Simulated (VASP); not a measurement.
Bulk AlAs (zinc blende) strained as in a (110) film, with no surfaces or vacuum: in-plane strain along [001], the other in-plane axis held at its unstrained length, normal axis and ions relaxed with PBEsol. Gaps from mBJ in VASP (PAW), over mesh and path in the film cell's folded zone.

```
strain (%)  gap (eV)
----------  --------
-1             2.038
+1             2.162
```

### Question
Take the line through the two rows and predict the gap at +2 %.

### Answer
The slope is 0.062 eV per cent, which gives 2.100 + (0.062)(+2) = 2.22 eV. The run gave 2.12 eV, -0.11 eV from the line, so the dependence isn't linear over this range; another valley or band may have taken over.

The compound is AlAs in the zinc blende structure.
